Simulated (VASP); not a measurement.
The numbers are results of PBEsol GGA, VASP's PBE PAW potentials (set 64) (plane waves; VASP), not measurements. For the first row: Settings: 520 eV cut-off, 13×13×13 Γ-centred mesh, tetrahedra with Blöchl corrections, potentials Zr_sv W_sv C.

```
system                    energy (eV/atom)
------------------------  ----------------
ZrWC2 (space group R-3m)          -11.0257
Zr (hcp)                           -9.0803
W (bcc)                           -13.8079
C (graphite)                       -9.6457
```

The references are the elements' solids at the same level; no temperature or zero-point terms are added.   Without a dispersion term in the relaxation, distances and binding between the weakly bound layers, chains or molecules are unreliable, and so is what depends on them.  Spin-orbit coupling is left out, which shifts such energies by up to tenths of an eV for the heavy elements here.

**Question.** What is the formation energy per atom of ZrWC2?

**Answer.** The references average (1×(-9.0803) + 1×(-13.8079) + 2×(-9.6457))/4 = -10.5449 eV, so the formation energy is -11.0257 − (-10.5449) = -0.481 eV/atom.
